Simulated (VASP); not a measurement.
OSZICAR of a VASP run on InN (space group F-43m):

**OSZICAR**
```
       N       E                     dE             d eps       ncg     rms          rms(c)
DAV:   1     0.116784199404E+03    0.11678E+03   -0.78917E+03  5153   0.151E+03
DAV:   2    -0.293155087722E+01   -0.11972E+03   -0.11415E+03  5610   0.337E+02
DAV:   3    -0.126253372370E+02   -0.96938E+01   -0.95601E+01  6078   0.102E+02
DAV:   4    -0.128625220544E+02   -0.23718E+00   -0.23693E+00  5799   0.173E+01
DAV:   5    -0.128723333189E+02   -0.98113E-02   -0.98109E-02  6702   0.322E+00    0.950E+00
DAV:   6    -0.107445821846E+02    0.21278E+01   -0.82459E+00  7602   0.490E+01    0.547E+00
DAV:   7    -0.107030376437E+02    0.41545E-01   -0.56578E-01  5346   0.958E+00    0.219E+00
DAV:   8    -0.106909646395E+02    0.12073E-01   -0.98866E-02  5935   0.303E+00    0.552E-01
DAV:   9    -0.106875646130E+02    0.34000E-02   -0.87413E-03  7793   0.179E+00    0.227E-01
DAV:  10    -0.106880644059E+02   -0.49979E-03   -0.16086E-03  5405   0.358E-01    0.815E-02
DAV:  11    -0.106881095102E+02   -0.45104E-04   -0.64324E-05  6456   0.735E-02    0.194E-02
DAV:  12    -0.106881096263E+02   -0.11608E-06   -0.26919E-05  5998   0.548E-02    0.129E-02
DAV:  13    -0.106881086527E+02    0.97362E-06   -0.37358E-06  6062   0.340E-02
   1 F= -.10688109E+02 E0= -.10688096E+02  d E =-.262405E-04
```

Question: Which electronic solver shows in the log?

Answer: It is blocked Davidson (ALGO = Normal, or the opening steps of other solvers). The INCAR had ALGO = Normal.

Question: Can the final energy be trusted as converged?

Answer: Self-consistency was reached. It stopped with EDIFF = 1E-6, NELM = 100 (PBE GGA, plane waves, VASP's PBE PAW potentials (set 64)).

The structure comes from a computed database's InN entry; how it stands against other phases isn't given here. The cell was not relaxed at this level. The run is one of a series of settings (KPOINTS 18×18×18 Γ-centred mesh against the base run), some of them coarse on purpose.
